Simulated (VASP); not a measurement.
A VASP calculation is set up with these files.

KPOINTS:
```
Automatic mesh
0
G
  6 6 6
```

POSCAR:
```
Mg2Ge
1
    0.0000000000     3.2034967181     3.2034967181
    3.2034967181     0.0000000000     3.2034967181
    3.2034967181     3.2034967181    -0.0000000000
Mg Ge
2 1
Direct
  0.2500000000   0.2500000000   0.2500000000
  0.7500000000   0.7500000000   0.7500000000
  0.9687841104   0.0312158896  -0.0312158896
```

INCAR:
```
! general
SYSTEM =Mg2Ge
PREC   =Accurate
ENCUT  =480
LREAL  =.FALSE.
LASPH  =.TRUE.

! electronic loop
EDIFF  =1E-7
NELM   =100
ALGO   =Normal
LMAXMIX=4

! smearing
ISMEAR =0
SIGMA  =0.05

! functional
GGA    =PE

! ions
ISIF   =2

! output
LWAVE  =.FALSE.
LCHARG =.FALSE.
```

POTCAR, in this order: Mg Ge_d (PBE.64 set). Program: vasp_std.

Write an equivalent input for the unnamed code.

One equivalent input (not run):
Unnamed-code input:
```yaml
crystal:
  lattice:
    - [0.0000000, 3.2034967, 3.2034967]
    - [3.2034967, 0.0000000, 3.2034967]
    - [3.2034967, 3.2034967, 0.0000000]
  atoms:
    - { symbol: Mg, position: [0.2500000, 0.2500000, 0.2500000] }
    - { symbol: Mg, position: [0.7500000, 0.7500000, 0.7500000] }
    - { symbol: Ge, position: [0.9687841, 0.0312159, -0.0312159] }
kpoints:
  mp_grid: { grid: [6, 6, 6] }
hamiltonian:
  xc: pbe
  pseudopotentials: { kind: paw }
scf:
  occupations: { method: gaussian, width: 0.05 }
  max_iter: 100
output: { forces: true, stress: true, eigenvalues: true }
```
Limits of the translation: each code has its own PAW files, so the cut-off isn't converted (ENCUT is set for VASP's; basis.ecutwfc is left out, and the unnamed code then takes the one that its files recommend); the unnamed code stops its SCF on the density residual and VASP on the energy change (EDIFF).

The compound is Mg2Ge in the antifluorite structure. This cell was strained or had an atom moved on purpose.
